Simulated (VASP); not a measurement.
# TeAs (Fm-3m) in VASP: notebook, part 2 of 3

VASP 6.6.1. Earlier steps stand in the parts before.

## 3. Relaxation of cell and atoms, r2SCAN, target pressure 10 GPa, at which the enthalpy is minimised

POSCAR

```
TeAs
1.0
    0.0000000000      2.9700000000      2.9700000000
    2.9700000000      0.0000000000      2.9700000000
    2.9700000000      2.9700000000      0.0000000000
Te As
1 1
Direct
    0.0000000000      0.0000000000      0.0000000000
    0.5000000000      0.5000000000      0.5000000000
```

INCAR.step1

```
SYSTEM = TeAs
PREC     = Accurate       ! precision mode
ENCUT    = 550            ! plane-wave cutoff, eV
ISMEAR   = 1              ! smearing method
SIGMA    = 0.05           ! smearing width, eV
LREAL    = .False.        ! projectors in reciprocal space
LASPH    = .True.         ! aspherical terms in the spheres
NELM     = 120            ! most SCF steps
GGA      = PE             ! functional
ALGO     = Normal         ! electronic algorithm
EDIFF    = 1E-5           ! SCF threshold, eV
LWAVE    = .True.         ! write WAVECAR
LCHARG   = .False.        ! write CHGCAR
GGA_COMPAT= .False.      
IBRION   = 2              ! ionic algorithm
ISIF     = 3              ! what is computed and relaxed
EDIFFG   = -0.005         ! ionic threshold
NELMIN   = 4            
NSW      = 100            ! ionic steps
```

INCAR.step2

```
SYSTEM = TeAs
PREC     = Accurate       ! precision mode
ENCUT    = 550            ! plane-wave cutoff, eV
EDIFF    = 1E-7           ! SCF threshold, eV
ISMEAR   = 1              ! smearing method
SIGMA    = 0.05           ! smearing width, eV
LREAL    = .False.        ! projectors in reciprocal space
LASPH    = .True.         ! aspherical terms in the spheres
NELM     = 120            ! most SCF steps
ALGO     = Normal         ! electronic algorithm
ISIF     = 3              ! what is computed and relaxed
LWAVE    = .False.        ! write WAVECAR
LCHARG   = .False.        ! write CHGCAR
METAGGA  = R2SCAN         ! meta-GGA
LMIXTAU  = .True.       
IBRION   = 2              ! ionic algorithm
NSW      = 80             ! ionic steps
EDIFFG   = -0.03          ! ionic threshold
PSTRESS  = 100.0        
ISTART   = 1            
GGA_COMPAT= .False.      
NELMIN   = 4
```

KPOINTS

```
Automatic mesh
0
Gamma
  6 6 6
  0 0 0
```

Potentials or basis: VASP PAW PBE potentials, release 64 (Te, As).

On the command line:

```bash
> cat potpaw_PBE.64/Te/POTCAR potpaw_PBE.64/As/POTCAR > POTCAR
> cp INCAR.step1 INCAR
> mpirun -np 1 vasp_std > vasp.out
> cp INCAR.step2 INCAR
> mpirun -np 1 vasp_std > vasp.out
```

OUTCAR:

```text
SYSTEM = TeAs
   PREC = Accurate
   ENCUT = 550
   EDIFF = 1E-7
   ISMEAR = 1
   LREAL = .False.
   LASPH = .True.
   NELM = 120
   ISIF = 3
   METAGGA = R2SCAN
   IBRION = 2
   NSW = 80
   EDIFFG = -0.03
   PSTRESS = 100.0
   ISTART = 1
   NELMIN = 4

 ion  position               nearest neighbor table
   1  0.000  0.000  0.000-   2 2.97   2 2.97   2 2.97   2 2.97   2 2.97   2 2.97
   2  0.500  0.500  0.500-   1 2.97   1 2.97   1 2.97   1 2.97   1 2.97   1 2.97

  LATTYP: Found a face centered cubic cell.
 ALAT       =     5.9400000000

  Lattice vectors:

 A1 = (   0.0000000000,   2.9700000000,   2.9700000000)
 A2 = (   2.9700000000,   0.0000000000,   2.9700000000)
 A3 = (   2.9700000000,   2.9700000000,   0.0000000000)

Analysis of symmetry for initial positions (statically):
=====================================================================
 Subroutine PRICEL returns:
 Original cell was already a primitive cell.

 Routine SETGRP: Setting up the symmetry group for a
 face centered cubic supercell.

 Subroutine GETGRP returns: Found 48 space group operations
 (whereof 48 operations were pure point group operations)
 out of a pool of 48 trial point group operations.

The static configuration has the point symmetry O_h .

Analysis of symmetry for dynamics (positions and initial velocities):
=====================================================================
 Subroutine PRICEL returns:
 Original cell was already a primitive cell.

 Routine SETGRP: Setting up the symmetry group for a
 face centered cubic supercell.

 Subroutine GETGRP returns: Found 48 space group operations
 (whereof 48 operations were pure point group operations)
 out of a pool of 48 trial point group operations.

The dynamic configuration has the point symmetry O_h .

 Subroutine INISYM returns: Found 48 space group operations
 (whereof 48 operations are pure point group operations),
 and found     1 'primitive' translations

----------------------------------------------------------------------------------------

                                     Primitive cell

  volume of cell :      52.3961

  direct lattice vectors                    reciprocal lattice vectors
     0.000000000  2.970000000  2.970000000    -0.168350168  0.168350168  0.168350168
     2.970000000  0.000000000  2.970000000     0.168350168 -0.168350168  0.168350168
     2.970000000  2.970000000  0.000000000     0.168350168  0.168350168 -0.168350168

  length of vectors
     4.200214280  4.200214280  4.200214280     0.291591045  0.291591045  0.291591045

  position of ions in fractional coordinates (direct lattice)
     0.000000000  0.000000000  0.000000000
     0.500000000  0.500000000  0.500000000

  ion indices of the primitive-cell ions
   primitive index   ion index
                 1           1
                 2           2

----------------------------------------------------------------------------------------

 KPOINTS: Automatic mesh

Automatic generation of k-mesh.
 Grid dimensions read from file:
 generate k-points for:    6    6    6

 Generating k-lattice:

  Cartesian coordinates                     Fractional coordinates (reciprocal lattice)
    -0.028058361  0.028058361  0.028058361     0.166666667  0.000000000  0.000000000
     0.028058361 -0.028058361  0.028058361     0.000000000  0.166666667  0.000000000
     0.028058361  0.028058361 -0.028058361     0.000000000  0.000000000  0.166666667

  Length of vectors
     0.048598508  0.048598508  0.048598508

  Shift w.r.t. Gamma in fractional coordinates (k-lattice)
     0.000000000  0.000000000  0.000000000

 Subroutine IBZKPT returns following result:
 ===========================================

 Found     16 irreducible k-points:

 Following reciprocal coordinates:
            Coordinates               Weight
  0.000000  0.000000  0.000000      1.000000
  0.166667  0.000000  0.000000      8.000000
  0.333333  0.000000  0.000000      8.000000
  0.500000  0.000000  0.000000      4.000000
  0.166667  0.166667  0.000000      6.000000
  0.333333  0.166667  0.000000     24.000000
[... 8 lines left out ...]
 -0.333333  0.333333  0.166667     24.000000
 -0.333333  0.500000  0.166667     12.000000
   k-points           NKPTS =     16   k-points in BZ     NKDIM =     16   number of bands    NBANDS=      9
   number of dos      NEDOS =    301   number of ions     NIONS =      2
   total plane-waves  NPLWV =  32768
   dimension x,y,z NGX =    32 NGY =   32 NGZ =   32
   dimension x,y,z NGXF=    64 NGYF=   64 NGZF=   64
   ions per type =               1   1
   NGX,Y,Z   is equivalent  to a cutoff of  12.67, 12.67, 12.67 a.u.
   NGXF,Y,Z  is equivalent  to a cutoff of  25.33, 25.33, 25.33 a.u.
 SYSTEM =  TeAs
   PREC   = accura    normal or accurate (medium, high low for compatibility)
   ISTART =      1    job   : 0-new  1-cont  2-samecut
   ICHARG =      0    charge: 1-file 2-atom 10-const
   ISPIN  =      1    spin polarized calculation?
   LNONCOLLINEAR =      F non collinear calculations
   LSORBIT =      F    spin-orbit coupling
   LASPH  =      T    aspherical Exc in radial PAW
   ENCUT  =  550.0 eV  40.42 Ry    6.36 a.u.   8.03  8.03  8.03*2*pi/ulx,y,z
   NELM   =    120;   NELMIN=  4; NELMDL=  0     # of ELM steps
   EDIFF  = 0.1E-06   stopping-criterion for ELM
   LREAL  =      F    real-space projection
   EDIFFG = -.3E-01   stopping-criterion for IOM
   NSW    =     80    number of steps for IOM
   IBRION =      2    ionic relax: 0-MD 1-quasi-New 2-CG
   NFREE  =      1    steps in history (QN), initial steepest desc. (CG)
   ISIF   =      3    stress and relaxation
   ISYM   =      2    0-nonsym 1-usesym 2-fastsym
   POTIM  = 0.5000    time-step for ionic-motion
   TEBEG  =    0.0;   TEEND  =   0.0 temperature during run
   PSTRESS=  100.0 pullay stress
   NELECT =      11.0000    total number of electrons
   NUPDOWN=      -1.0000    fix difference up-down
   EMIN   =  10.00;   EMAX   =-10.00  energy-range for DOS
   EFERMI =   0.00;   METHOD = LEGACY
   ISMEAR =     1;   SIGMA  =   0.05  broadening in eV -4-tet -1-fermi 0-gaus
   EFERMI_NEDOS =   21; number of points for ismear=-14 and -15
   IALGO  =     38    algorithm
   IMIX   =      4    mixing-type and parameters
     AMIX     =   0.40;   BMIX     =  1.00
     AMIX_MAG =   1.60;   BMIX_MAG =  1.00
  volume/ion in A,a.u.               =      26.20       176.79
  Fermi-wavevector in a.u.,A,eV,Ry     =   0.972985  1.838674 12.880621  0.946699
  Thomas-Fermi vector in A             =   2.103327
   LORBIT       =      0    0 simple, 1 ext, 2 COOP (PROOUT), +10 PAW based schemes
   METAGGA = R2SCAN    functional components
   LHFCALC =     F    Hartree Fock is set to
   AEXX    =    0.0000 exact exchange contribution
   IVDW    =     0    specifies the selected vdW correction
   LEPSILON=     F    determine dielectric tensor
   LRPA    =     F    only Hartree local field effects (RPA)
 conjugate gradient relaxation of ions
 non-spin polarized calculation
 Methfessel and Paxton  Order N= 1 SIGMA  =   0.05
  energy-cutoff  :      550.00
  volume of cell :       52.40
 maximum number of plane-waves:      1572
   NGX = 17   NGY = 17   NGZ = 17

--------------------------------------- Ionic step        1  -------------------------------------------

 number of electron      11.0000000 magnetization

 Free energy of the ion-electron system (eV)
  ---------------------------------------------------
  ext. energy  EPLUGINS =         0.00000000
  ---------------------------------------------------
  free energy    TOTEN  =       -39.85481306 eV

  energy without entropy =      -39.85448472  energy(sigma->0) =      -39.85470361

------------------------ aborting loop because EDIFF is reached ----------------------------------------

  FORCE on cell =-STRESS in cart. coord.  units (eV):
  Direction    XX          YY          ZZ          XY          YZ          ZX
  --------------------------------------------------------------------------------------
  -------------------------------------------------------------------------------------
  Total       -0.6435037     -0.6435037     -0.6435037     -0.0000000     -0.0000000      0.0000000
  in kB      -19.6771553    -19.6771553    -19.6771553     -0.0000000     -0.0000000      0.0000000
  external PRESSURE =    -119.6771553 kB  Pullay stress =     100.0000000 kB
[... 25 lines left out ...]
--------------------------------------- Ionic step        2  -------------------------------------------

 number of electron      11.0000000 magnetization

 E-fermi :  11.1130     XC(G=0): -11.6396

 val. band max:       10.5295488340   @ k =   0.5000   0.0000   0.0000
 cond. band min:      11.1395724573   @ k =   0.5000   0.1667   0.0000
 fundamental gap:      0.6100236233
 Fermi energy:        11.1129679877

 k-point     1 :       0.0000    0.0000    0.0000
  band No.  band energies     occupation
      1      -7.2914      2.00000
      2       5.3506      2.00000
      3       6.7907      2.00000
      4       6.7907      2.00000
      5       6.7907      2.00000
      6      13.7068      0.00000
      7      13.7068      0.00000
      8      13.7068      0.00000
      9      15.0089      0.00000
[... 253 lines left out ...]
--------------------------------------- Ionic step        4  -------------------------------------------

 number of electron      11.0000000 magnetization

 Free energy of the ion-electron system (eV)
  ---------------------------------------------------
  ext. energy  EPLUGINS =         0.00000000
  ---------------------------------------------------
  free energy    TOTEN  =       -39.71992515 eV

  energy without entropy =      -39.71964944  energy(sigma->0) =      -39.71983325

 E-fermi :   8.4942     XC(G=0): -10.8735

 val. band max:        7.8533160132   @ k =  -0.1667   0.1667   0.0000
 cond. band min:       8.5234775689   @ k =  -0.3333   0.1667   0.0000
 fundamental gap:      0.6701615558
 Fermi energy:         8.4941511095

 k-point     1 :       0.0000    0.0000    0.0000
  band No.  band energies     occupation
      1      -8.0063      2.00000
      2       1.7234      2.00000
      3       4.8739      2.00000
      4       4.8739      2.00000
      5       4.8739      2.00000
      6      10.8475      0.00000
      7      10.8475      0.00000
      8      10.8475      0.00000
      9      13.0713      0.00000
[... 211 lines left out ...]
  energy  without entropy=      -39.7196494405  energy(sigma->0) =      -39.71983325

  enthalpy is  TOTEN    =       -36.8678414468 eV   P V=        2.8520837015

 reached required accuracy - stopping structural energy minimisation
```

It took 72 s on 1 thread of Intel Xeon 6975P-C (Granite Rapids), shared host; peak memory 0.19 GiB.

Results:

```
Free energy                                                : -39.7199 eV
Relaxed volume                                             : 22.85 Å³/atom
Relaxed cell                                               : a = 4.013 Å, b = 4.013 Å, c = 4.013 Å, α = 60.00°, β = 60.00°, γ = 60.00°
Space group after relaxing (to 0.1 Å)                      : Fm-3m (No. 225)
Energy change on relaxing (the run minimises the enthalpy) : +67.4 meV/atom
Ionic steps                                                : 4
Pressure after relaxing                                    : 9.9 GPa
Band gap on the k mesh                                     : zero (an odd number of electrons rules out a gap without spin polarisation)
```

Step by step:
```csv
step,energy change (eV),largest force (eV/Å),pressure (GPa),volume (Å³)
1,0.0000,0.0000,-1.97,52.40
2,1.0267,0.0000,35.61,38.91
3,0.1245,0.0000,9.48,45.87
4,0.1349,0.0000,9.90,45.70
```

Final structure:
```cif
data_structure
_symmetry_space_group_name_H-M 'P 1'
_symmetry_Int_Tables_number 1
_cell_length_a 4.0129
_cell_length_b 4.0129
_cell_length_c 4.0129
_cell_angle_alpha 60.000
_cell_angle_beta 60.000
_cell_angle_gamma 60.000
_cell_volume 45.70
loop_
_atom_site_label
_atom_site_type_symbol
_atom_site_fract_x
_atom_site_fract_y
_atom_site_fract_z
_atom_site_occupancy
Te1 Te 0.00000 0.00000 0.00000 1
As1 As 0.50000 0.50000 0.50000 1
```

Levels at points of the mesh, in eV from the Fermi level:
```
           k point  band 2  band 3  band 4  band 5  band 6  band 7  band 8  band 9
(0.00, 0.00, 0.00)   -6.77   -3.62   -3.62   -3.62    2.35    2.35    2.35    4.58
(0.50, 0.00, 0.00)  -13.03   -2.53   -2.53   -2.11   -2.11   -1.49   -0.67    8.99
(0.50, 0.50, 0.00)  -10.33   -8.29   -5.88   -5.88    1.43    4.64    4.64    6.87
```

Caveat: the cell is relaxed towards a set pressure, so the run minimises the enthalpy, not the energy; the PAW data sets were made with another functional, which shifts forces and pressure a little; spin-orbit coupling is left out, which moves the levels of the heavy elements.

## 4. Relaxation of cell and atoms, r2SCAN, target pressure 20 GPa, at which the enthalpy is minimised

POSCAR is that of step 3.

INCAR.step1

```
PREC = Accurate ; ENCUT = 550
ISMEAR = 1 ; SIGMA = 0.05
LREAL = F ; LASPH = T
NELM = 120 ; GGA = PE
ALGO = Normal ; EDIFF = 1E-5
LWAVE = T ; LCHARG = F
GGA_COMPAT = F ; IBRION = 2
ISIF = 3 ; EDIFFG = -0.005
NELMIN = 4 ; NSW = 100
```

INCAR.step2

```
PREC = Accurate ; ENCUT = 550
EDIFF = 1E-7 ; ISMEAR = 1
SIGMA = 0.05 ; LREAL = F
LASPH = T ; NELM = 120
ALGO = Normal ; ISIF = 3
LWAVE = F ; LCHARG = F
METAGGA = R2SCAN ; LMIXTAU = T
IBRION = 2 ; NSW = 80
EDIFFG = -0.03 ; PSTRESS = 200.0
ISTART = 1 ; GGA_COMPAT = F
NELMIN = 4
```

KPOINTS

```
Automatic mesh
0
Gamma
  6 6 6
```

On the command line:

```bash
> cat potpaw_PBE.64/Te/POTCAR potpaw_PBE.64/As/POTCAR > POTCAR
> cp INCAR.step1 INCAR
> mpirun -np 1 vasp_std > vasp.out
> cp INCAR.step2 INCAR
> mpirun -np 1 vasp_std > vasp.out
```

Wall time 93 s (1 thread of Intel Xeon 6975P-C (Granite Rapids), shared host); peak memory 0.2 GiB.

It converged, with:

| Property | Result |
| --- | --- |
| Free energy | -39.4079 eV |
| Relaxed volume | 21.15 Å³/atom |
| Relaxed cell | a = 3.911 Å, b = 3.911 Å, c = 3.911 Å, α = 60.00°, β = 60.00°, γ = 60.00° |
| Space group after relaxing (to 0.1 Å) | Fm-3m (No. 225) |
| Energy change on relaxing (the run minimises the enthalpy) | +223.5 meV/atom |
| Ionic steps | 5 |
| Pressure after relaxing | 20.1 GPa |
| Band gap on the k mesh | zero (an odd number of electrons rules out a gap without spin polarisation) |

The path:
| step | energy change (eV) | largest force (eV/Å) | pressure (GPa) | volume (Å³) |
| --- | --- | --- | --- | --- |
| 1 | 0.0000 | 0.0000 | -1.97 | 52.40 |
| 2 | 5.1408 | 0.0000 | 122.90 | 29.60 |
| 3 | 0.3260 | 0.0000 | 16.64 | 43.37 |
| 4 | 0.4041 | 0.0000 | 18.84 | 42.66 |
| 5 | 0.4469 | 0.0000 | 20.13 | 42.31 |

Final structure:
```xyz
2
Lattice="0.0000 2.7656 2.7656 2.7656 0.0000 2.7656 2.7656 2.7656 0.0000" Properties=species:S:1:pos:R:3 pbc="T T T"
Te    0.0000    0.0000    0.0000
As    2.7656    2.7656    2.7656
```

Levels at points of the mesh, in eV from the Fermi level:
```tsv
k point	band 1	band 2	band 3	band 4	band 5	band 6	band 7	band 8	band 9
(0.00, 0.00, 0.00)	-17.46	-6.40	-4.03	-4.03	-4.03	2.39	2.39	2.39	4.18
(0.50, 0.00, 0.00)	-14.13	-13.73	-2.88	-2.88	-2.51	-2.51	-1.57	-0.72	9.15
(0.50, 0.50, 0.00)	-14.15	-10.53	-9.17	-6.53	-6.53	0.83	4.98	4.98	7.54
```

Caveat: the cell is relaxed towards a set pressure, so the run minimises the enthalpy, not the energy; the volume moved by over 15 % at a fixed basis, so the end points are rough; the PAW data sets were made with another functional, which shifts forces and pressure a little; spin-orbit coupling is left out, which moves the levels of the heavy elements.

(Continued in part 3 of 3.)
